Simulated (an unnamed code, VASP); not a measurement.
# Cross-check of SnO2 between VASP and the unnamed code, part 2 of 2

One calculation is typed for both programs; each brings its own data sets. How far apart do they land? The cell is taken from a series of runs on this material, whose earlier steps may have relaxed, scaled, displaced or heated it; both programs get it as it stands.

VASP 6.6.1 and the unnamed code.

So far: Set-up; the unnamed code: zone-centre phonons, PBE.

**3. VASP: zone-centre phonons, PBE**

Level of this step: PBE; plane waves and PAW (Sn_d, O) (VASP).

The same cell, functional, mesh and smearing now go to VASP, with its own data sets.

Lines of VASP's logs that name or quote its potential files are left out.

INCAR reads:

```
SYSTEM = SnO2
PREC = Accurate
ENCUT = 600
EDIFF = 1E-08
NELM = 120
ISMEAR = 0
SIGMA = 0.02
LREAL = .FALSE.
ALGO = Normal
GGA = PE
NBANDS = 19
LORBIT = 11
LWAVE = .FALSE.
LCHARG = .FALSE.
ISIF = 2
IBRION = 8
LASPH = .TRUE.
GGA_COMPAT = .FALSE.
NELMDL = -8
KPAR = 2
```

POSCAR reads:

```
SnO2
1.0
    3.2564973223      0.0000000000      0.0000000000
   -1.6282486611      2.8202094085      0.0000000000
    0.0000000000      0.0000000000     28.7000000000
Sn O
1 2
Direct
    0.3333333333      0.6666666667      0.3484320557
    0.6666666666      0.3333333334      0.3910107621
    0.6666666666      0.3333333334      0.3058533493
```

KPOINTS reads:

```
Automatic mesh
0
Gamma
12 12 1
0 0 0
```

PAW data sets: Sn_d and O (PBE family, release 64).

Command:

```console
$ mpirun -np 2 vasp_std
```

Numbers of over 12 decimals in the logs are rounded to 6 here.

The program printed:

```text
[banner, memory and clock lines left out]
running    2 mpi-ranks, on    1 nodes
 distrk:  each k-point on    1 cores,    2 groups
 distr:  one band on    1 cores,    1 groups

 POSCAR found type information on POSCAR SnO
 POSCAR found :  2 types and       3 ions
 LDA part: xc-table for (Slater+PW92), standard interpolation
 POSCAR, INCAR and KPOINTS ok, starting setup
 FFT: planning ... GRIDC
 FFT: planning ... GRID_SOFT
 FFT: planning ... GRID
 WAVECAR not read
 entering main loop
       N       E                     dE             d eps       ncg     rms          rms(c)
DAV:   1     0.238299552570E+03    0.23830E+03   -0.12130E+04   826   0.123E+03
DAV:   2     0.198183986271E+02   -0.21848E+03   -0.21136E+03   978   0.273E+02
DAV:   3    -0.183513304446E+02   -0.38170E+02   -0.37598E+02   864   0.130E+02
DAV:   4    -0.195783188645E+02   -0.12270E+01   -0.12259E+01   970   0.288E+01
DAV:   5    -0.195988737654E+02   -0.20555E-01   -0.20553E-01   954   0.387E+00
DAV:   6    -0.195995891417E+02   -0.71538E-03   -0.71535E-03  1000   0.721E-01
DAV:   7    -0.195996151516E+02   -0.26010E-04   -0.26010E-04  1007   0.108E-01
DAV:   8    -0.195996153367E+02   -0.18503E-06   -0.18499E-06  1014   0.968E-03    0.101E+01
DAV:   9    -0.166202794303E+02    0.29793E+01   -0.16692E+01  1158   0.683E+01    0.445E+00
DAV:  10    -0.165585448945E+02    0.61735E-01   -0.12062E+00   815   0.823E+00    0.219E+00
DAV:  11    -0.165205761183E+02    0.37969E-01   -0.15739E-01   925   0.301E+00    0.698E-01
DAV:  12    -0.165160945332E+02    0.44816E-02   -0.17043E-02  1088   0.144E+00    0.171E-01
DAV:  13    -0.165172584041E+02   -0.11639E-02   -0.25001E-03   858   0.504E-01    0.541E-02
DAV:  14    -0.165176074769E+02   -0.34907E-03   -0.80586E-04  1082   0.289E-01    0.373E-02
[...]
DAV:  21    -0.165180674141E+02   -0.10839E-05   -0.12740E-07   925   0.294E-03    0.248E-04
DAV:  22    -0.165180680486E+02   -0.63450E-06   -0.30882E-08   707   0.141E-03    0.242E-04
DAV:  23    -0.165180686696E+02   -0.62107E-06   -0.68811E-09   735   0.346E-04    0.105E-04
DAV:  24    -0.165180690464E+02   -0.37676E-06   -0.57430E-09   650   0.434E-04    0.561E-05
DAV:  25    -0.165180693313E+02   -0.28487E-06   -0.23334E-09   716   0.206E-04    0.275E-05
DAV:  26    -0.165180693868E+02   -0.55490E-07   -0.73238E-11   772   0.996E-05    0.166E-05
DAV:  27    -0.165180694308E+02   -0.43990E-07   -0.12131E-10   678   0.888E-05    0.407E-06
DAV:  28    -0.165180694347E+02   -0.39240E-08    0.13926E-10   722   0.365E-05
   1 F= -.16518069E+02 E0= -.16518010E+02  d E =-.117871E-03
 Linear response reoptimize wavefunctions to high precision
DAV:   1    -0.165180694405E+02   -0.58317E-08    0.14213E-10   592   0.266E-05
DAV:   2    -0.165180694405E+02    0.16371E-10    0.15295E-10   617   0.822E-06
 Linear response DOF=           4
 Linear response progress:
  Degree of freedom:   1/  4
       N       E                     dE             d eps       ncg     rms          rms(c)
RMM:   1    -0.201787757890E+00   -0.20179E+00    0.13369E+00  3533   0.160E+01
RMM:   2    -0.207079825254E+00   -0.52921E-02   -0.17191E-02  5071   0.104E+00    0.996E-02
RMM:   3    -0.206671997740E+00    0.40783E-03   -0.14763E-03  5120   0.260E-01    0.542E-02
RMM:   4    -0.206138773469E+00    0.53322E-03   -0.16208E-04  5272   0.945E-02    0.263E-02
RMM:   5    -0.205896537008E+00    0.24224E-03   -0.36656E-05  5361   0.426E-02    0.651E-03
RMM:   6    -0.205887797354E+00    0.87397E-05   -0.66982E-06  5849   0.157E-02    0.261E-03
RMM:   7    -0.205898520655E+00   -0.10723E-04   -0.15361E-06  5804   0.588E-03    0.360E-04
RMM:   8    -0.205900123222E+00   -0.16026E-05   -0.26006E-09  6011   0.231E-03    0.279E-04
RMM:   9    -0.205902290900E+00   -0.21677E-05    0.23488E-07  5939   0.987E-04    0.324E-05
RMM:  10    -0.205902449429E+00   -0.15853E-06    0.11869E-07  6234   0.433E-04    0.295E-05
RMM:  11    -0.205902565597E+00   -0.11617E-06    0.20671E-08  6171   0.208E-04    0.210E-05
RMM:  12    -0.205902673067E+00   -0.10747E-06    0.34485E-08  6095   0.111E-04    0.764E-06
RMM:  13    -0.205902719271E+00   -0.46205E-07    0.12568E-08  6008   0.665E-05    0.155E-06
RMM:  14    -0.205902736137E+00   -0.16866E-07    0.19383E-08  5850   0.437E-05    0.121E-06
RMM:  15    -0.205902752701E+00   -0.16564E-07    0.10966E-08  5270   0.309E-05    0.251E-07
RMM:  16    -0.205902748421E+00    0.42806E-08    0.11993E-08  4227   0.236E-05    0.719E-07
 first order change of Fermi-energy   0.87284E-05
 force on displaced ion       1 direction 1 :  -6.472  -0.000   0.000
 Linear response progress:
  Degree of freedom:   2/  4
       N       E                     dE             d eps       ncg     rms          rms(c)
RMM:   1    -0.244099806476E+00   -0.24410E+00    0.19353E+00   938   0.180E+01
RMM:   2    -0.248137886768E+00   -0.40381E-02   -0.20677E-02  1285   0.113E+00    0.148E-01
RMM:   3    -0.246319685897E+00    0.18182E-02   -0.22612E-03  1368   0.348E-01    0.944E-02
RMM:   4    -0.244547809156E+00    0.17719E-02   -0.13019E-03  1387   0.255E-01    0.462E-02
RMM:   5    -0.244536641654E+00    0.11168E-04   -0.11080E-04  1391   0.730E-02    0.291E-02
RMM:   6    -0.244375845559E+00    0.16080E-03   -0.36599E-05  1355   0.457E-02    0.120E-02
RMM:   7    -0.244416710297E+00   -0.40865E-04   -0.42357E-06  1403   0.161E-02    0.244E-03
RMM:   8    -0.244427848921E+00   -0.11139E-04   -0.20896E-06  1419   0.820E-03    0.167E-03
RMM:   9    -0.244426780109E+00    0.10688E-05   -0.99832E-07  1426   0.525E-03    0.842E-04
RMM:  10    -0.244432738826E+00   -0.59587E-05   -0.15849E-06  1370   0.255E-03    0.275E-04
RMM:  11    -0.244433165180E+00   -0.42635E-06   -0.53322E-07  1450   0.112E-03    0.282E-04
RMM:  12    -0.244432616134E+00    0.54905E-06   -0.11979E-06  1429   0.967E-04    0.956E-05
RMM:  13    -0.244431819652E+00    0.79648E-06   -0.88120E-07  1503   0.432E-04    0.714E-05
RMM:  14    -0.244432376934E+00   -0.55728E-06    0.13121E-07  1460   0.376E-04    0.458E-05
RMM:  15    -0.244432428596E+00   -0.51662E-07    0.18845E-07  1481   0.111E-04    0.191E-05
RMM:  16    -0.244432421527E+00    0.70685E-08   -0.46282E-07  1405   0.138E-04    0.212E-05
RMM:  17    -0.244432405689E+00    0.15839E-07    0.48320E-07  1458   0.531E-05    0.973E-06
RMM:  18    -0.244432411214E+00   -0.55255E-08    0.80312E-08  1365   0.614E-05    0.406E-06
 first order change of Fermi-energy  -0.56161E-03
 force on displaced ion       1 direction 3 :  -0.000  -0.000 -17.997
 Linear response progress:
  Degree of freedom:   3/  4
       N       E                     dE             d eps       ncg     rms          rms(c)
RMM:   1    -0.365680714069E+00   -0.36568E+00    0.24550E-01  5927   0.366E+00
RMM:   2    -0.355624197255E+00    0.10057E-01   -0.93600E-03  4722   0.907E-01    0.173E-01
RMM:   3    -0.356952046334E+00   -0.13278E-02   -0.10834E-03  5007   0.262E-01    0.942E-02
RMM:   4    -0.358329252663E+00   -0.13772E-02   -0.37074E-04  4746   0.153E-01    0.150E-02
RMM:   5    -0.358255434519E+00    0.73818E-04   -0.35128E-05  5229   0.461E-02    0.335E-03
RMM:   6    -0.358211893224E+00    0.43541E-04   -0.64081E-06  5561   0.173E-02    0.190E-03
RMM:   7    -0.358210173279E+00    0.17199E-05   -0.13107E-06  5607   0.672E-03    0.125E-03
RMM:   8    -0.358211641873E+00   -0.14686E-05    0.20968E-07  5590   0.342E-03    0.741E-04
RMM:   9    -0.358213288852E+00   -0.16470E-05    0.10929E-07  5632   0.139E-03    0.122E-04
RMM:  10    -0.358212982084E+00    0.30677E-06    0.40469E-07  5920   0.594E-04    0.721E-05
RMM:  11    -0.358212809481E+00    0.17260E-06   -0.20178E-08  5676   0.237E-04    0.103E-05
RMM:  12    -0.358213050611E+00   -0.24113E-06    0.56232E-09  5936   0.109E-04    0.716E-06
RMM:  13    -0.358213051573E+00   -0.96148E-09    0.38517E-08  6245   0.473E-05    0.153E-06
 first order change of Fermi-energy  -0.99036E-04
 force on displaced ion       2 direction 1 :  -0.370  -0.001  -0.001
 Linear response progress:
  Degree of freedom:   4/  4
       N       E                     dE             d eps       ncg     rms          rms(c)
RMM:   1    -0.407199400862E+00   -0.40720E+00    0.21400E-01  1440   0.376E+00
RMM:   2    -0.396648907362E+00    0.10550E-01   -0.12065E-02  1262   0.765E-01    0.197E-01
RMM:   3    -0.397255030241E+00   -0.60612E-03   -0.20923E-03  1321   0.308E-01    0.961E-02
RMM:   4    -0.397629307342E+00   -0.37428E-03   -0.35330E-04  1326   0.134E-01    0.101E-01
RMM:   5    -0.397946855565E+00   -0.31755E-03   -0.26559E-04  1376   0.105E-01    0.261E-02
RMM:   6    -0.398179775453E+00   -0.23292E-03   -0.49152E-05  1394   0.451E-02    0.859E-03
RMM:   7    -0.398082710675E+00    0.97065E-04   -0.45540E-06  1305   0.155E-02    0.212E-03
RMM:   8    -0.398083487219E+00   -0.77654E-06   -0.67677E-07  1403   0.527E-03    0.115E-03
RMM:   9    -0.398066757110E+00    0.16730E-04   -0.69418E-07  1333   0.354E-03    0.569E-04
RMM:  10    -0.398058015527E+00    0.87416E-05   -0.44667E-07  1382   0.210E-03    0.326E-04
RMM:  11    -0.398048962645E+00    0.90529E-05   -0.11928E-06  1444   0.161E-03    0.161E-04
RMM:  12    -0.398047604865E+00    0.13578E-05   -0.15083E-06  1397   0.719E-04    0.854E-05
RMM:  13    -0.398046275231E+00    0.13296E-05    0.43185E-07  1503   0.513E-04    0.503E-05
RMM:  14    -0.398045709545E+00    0.56569E-06   -0.50866E-07  1406   0.235E-04    0.293E-05
RMM:  15    -0.398045114568E+00    0.59498E-06    0.25246E-08  1466   0.181E-04    0.188E-05
RMM:  16    -0.398044873614E+00    0.24095E-06   -0.15741E-07  1439   0.118E-04    0.806E-06
RMM:  17    -0.398044867074E+00    0.65403E-08    0.50054E-08  1403   0.591E-05    0.503E-06
 first order change of Fermi-energy  -0.10888E+01
 force on displaced ion       2 direction 3 :   0.000   0.000 -13.815
 Linear response finished
```

OUTCAR, selected parts (step 3):

```text
ion  position               nearest neighbor table
   1  0.333  0.667  0.348-   2 2.24   3 2.24   2 2.24   3 2.24   2 2.24   3 2.24
   2  0.667  0.333  0.391-   1 2.24   1 2.24   1 2.24
   3  0.667  0.333  0.306-   1 2.24   1 2.24   1 2.24

  LATTYP: Found a hexagonal cell.
 ALAT       =     3.2564973223
 C/A-ratio  =     8.8131501916

 Subroutine GETGRP returns: Found 12 space group operations
 (whereof  6 operations were pure point group operations)

The static configuration has the point symmetry C_3v.
 The point group associated with its full space group is D_3h.

 Found     19 irreducible k-points:

   k-points           NKPTS =     19   k-points in BZ     NKDIM =     19   number of bands    NBANDS=     19

   dimension x,y,z NGX =    28 NGY =   28 NGZ =  240
   dimension x,y,z NGXF=    56 NGYF=   56 NGZF=  480

   ENCUT  =  600.0 eV  44.10 Ry    6.64 a.u.   6.50  6.50 57.32*2*pi/ulx,y,z

   NELECT =      26.0000    total number of electrons

 k-points in reciprocal lattice and weights: Automatic mesh
   0.00000000  0.00000000  0.00000000       0.007
   0.08333333  0.00000000  0.00000000       0.042
   0.16666667 -0.00000000  0.00000000       0.042
   0.25000000  0.00000000  0.00000000       0.042
   0.33333333  0.00000000  0.00000000       0.042
   0.41666667  0.00000000  0.00000000       0.042
   0.50000000  0.00000000  0.00000000       0.021
   0.08333333  0.08333333  0.00000000       0.042
   0.16666667  0.08333333  0.00000000       0.083
[...]
0.33333333  0.25000000  0.00000000       0.083
   0.33333333  0.33333333  0.00000000       0.014

 average (electrostatic) potential at core
       1-112.6180       2 -80.3115       3 -80.3115

  Total       -4.4595728     -4.4595728      0.0353028     -0.0000000      0.0000000      0.0000000
  in kB      -27.1075249    -27.1075249      0.2145881     -0.0000000      0.0000000      0.0000000
  external PRESSURE =     -18.0001539 kB  Pullay stress =       0.0000000 kB

  energy-cutoff  :      600.00
  volume of cell :      263.58
      direct lattice vectors                 reciprocal lattice vectors
     3.256497322  0.000000000  0.000000000     0.307078404  0.177291799  0.000000000
    -1.628248661  2.820209408  0.000000000     0.000000000  0.354583598  0.000000000
     0.000000000  0.000000000 28.700000000     0.000000000  0.000000000  0.034843206

 POSITION                                       TOTAL-FORCE (eV/Angst)
 -----------------------------------------------------------------------------------
     -0.00000      1.88014     10.00000         0.000000     -0.000000      0.000000
      1.62825      0.94007     11.22201        -0.000000      0.000000      0.045747
      1.62825      0.94007      8.77799         0.000000      0.000000     -0.045747
 -----------------------------------------------------------------------------------
    total drift:                                0.000001     -0.000001     -0.000099

 Eigenvectors and eigenvalues of the dynamical matrix
 ----------------------------------------------------

   1 f  =   16.869989 THz   105.997264 2PiTHz  562.722247 cm-1    69.768635 meV
             X         Y         Z           dx          dy          dz
     -0.000000  1.880140 10.000000    -0.000000    0.000000   -0.000000
      1.628249  0.940070 11.222009     0.000000   -0.000000   -0.707107
      1.628249  0.940070  8.777991     0.000000   -0.000000    0.707107

   2 f  =   13.209806 THz    82.999657 2PiTHz  440.631690 cm-1    54.631342 meV
             X         Y         Z           dx          dy          dz
     -0.000000  1.880140 10.000000    -0.000000    0.000000    0.460799
      1.628249  0.940070 11.222009     0.000000   -0.000000   -0.627560
      1.628249  0.940070  8.777991     0.000000   -0.000000   -0.627560

   3 f  =    7.913280 THz    49.720607 2PiTHz  263.958624 cm-1    32.726684 meV
             X         Y         Z           dx          dy          dz
     -0.000000  1.880140 10.000000     0.220880    0.404967    0.000000
      1.628249  0.940070 11.222009    -0.300411   -0.550781    0.000000
      1.628249  0.940070  8.777991    -0.300411   -0.550781    0.000000

   4 f  =    7.913280 THz    49.720607 2PiTHz  263.958624 cm-1    32.726684 meV
             X         Y         Z           dx          dy          dz
     -0.000000  1.880140 10.000000    -0.404967    0.220880    0.000000
      1.628249  0.940070 11.222009     0.550781   -0.300411    0.000000
      1.628249  0.940070  8.777991     0.550781   -0.300411    0.000000

   5 f/i=    0.000127 THz     0.000796 2PiTHz    0.004225 cm-1     0.000524 meV
             X         Y         Z           dx          dy          dz
     -0.000000  1.880140 10.000000     0.000000   -0.000000    0.887504
      1.628249  0.940070 11.222009     0.000000   -0.000000    0.325834
      1.628249  0.940070  8.777991     0.000000   -0.000000    0.325834

   6 f/i=    0.004426 THz     0.027812 2PiTHz    0.147649 cm-1     0.018306 meV
             X         Y         Z           dx          dy          dz
     -0.000000  1.880140 10.000000    -0.468965    0.753184    0.000000
      1.628249  0.940070 11.222009    -0.172405    0.276892    0.000000
      1.628249  0.940070  8.777991    -0.172405    0.276892    0.000000

   7 f/i=    0.004426 THz     0.027812 2PiTHz    0.147649 cm-1     0.018306 meV
             X         Y         Z           dx          dy          dz
     -0.000000  1.880140 10.000000     0.753184    0.468965    0.000000
      1.628249  0.940070 11.222009     0.276892    0.172405    0.000000
      1.628249  0.940070  8.777991     0.276892    0.172405    0.000000

   8 f/i=    6.164148 THz    38.730481 2PiTHz  205.613831 cm-1    25.492855 meV
             X         Y         Z           dx          dy          dz
     -0.000000  1.880140 10.000000    -0.000000   -0.000000   -0.000000
      1.628249  0.940070 11.222009    -0.620770    0.338593   -0.000000
      1.628249  0.940070  8.777991     0.620770   -0.338593   -0.000000

   9 f/i=    6.164148 THz    38.730481 2PiTHz  205.613831 cm-1    25.492855 meV
             X         Y         Z           dx          dy          dz
     -0.000000  1.880140 10.000000    -0.000000   -0.000000    0.000000
      1.628249  0.940070 11.222009    -0.338593   -0.620770    0.000000
      1.628249  0.940070  8.777991     0.338593    0.620770    0.000000

 ELASTIC MODULI CONTR FROM IONIC RELAXATION (kBar)
 Direction    XX          YY          ZZ          XY          YZ          ZX
 --------------------------------------------------------------------------------
 XX          -7.2557     -5.4908    -46.4184     -0.0000     -0.0000     -0.0000
 YY          -5.4908     -7.2557    -46.4184     -0.0000      0.0000     -0.0000
 ZZ         -46.4184    -46.4184   -338.0774     -0.0000     -0.0000     -0.0000
 XY          -0.0000     -0.0000     -0.0000     -0.8825      0.0000      0.0000
 YZ          -0.0000      0.0000     -0.0000      0.0000     -0.0000     -0.0000
 ZX           0.0000     -0.0000     -0.0000      0.0000      0.0000      0.0000
 --------------------------------------------------------------------------------
```

**4. Differences**

Known differences besides the potentials themselves: the unnamed code cuts the interaction across the vacuum, VASP repeats the sheet without a dipole correction; the cutoff is 420 eV in the unnamed code and 600 eV in VASP. Total energies have different zeros and are not compared.

Compared:

```tsv
quantity	unnamed code	VASP	difference
optical mode 1 to 2 (imaginary, printed as negative) (cm⁻¹)	-211.2	-205.6	-5.5
optical mode 3 to 4 (cm⁻¹)	258.1	264.0	-2.24 %
optical mode 5 (cm⁻¹)	441.5	440.6	+0.19 %
optical mode 6 (cm⁻¹)	594.6	562.7	+5.67 %
```

Modes are paired by rising frequency, not by their patterns, so a pair may set unlike modes beside each other; they are those without the splitting of longitudinal modes. Where the cell holds vacuum, a pressure given here is an average over it and none of the material.

**5. Results**

| Quantity | Value |
| --- | --- |
| r.m.s. difference of the optical zone-centre modes, each program's sorted by frequency (zone-centre phonons, PBE) | 14 cm⁻¹ |
| difference in optical mode 6 (zone-centre phonons, PBE) | +5.7 % |

In words: The r.m.s. difference of the optical zone-centre modes, each program's sorted by frequency is 14 cm⁻¹ (zone-centre phonons, PBE). Among the rows given in per cent, the largest difference of the zone-centre phonons, PBE pair is in optical mode 6, +5.7 %. What causes the difference of the zone-centre phonons, PBE pair stays open here. Such differences can come from data sets, numerical settings and the points named under the comparisons, not from the functional's error against experiment.

[Lines on the potential files, build, host, timing and source positions are cut from VASP's logs without a mark.]

[Logs are printed without paths, hosts, clocks, repeated set-up lines and the standing remarks that a program may print on its own settings, such as how far it seeks lower states.]

[Hosts, paths, dates, database ids (printed as entryN), source tags and the programs' standing remarks are cut or masked in the printed files.]

[VASP runs that did not converge can be left out without a line of their own.]
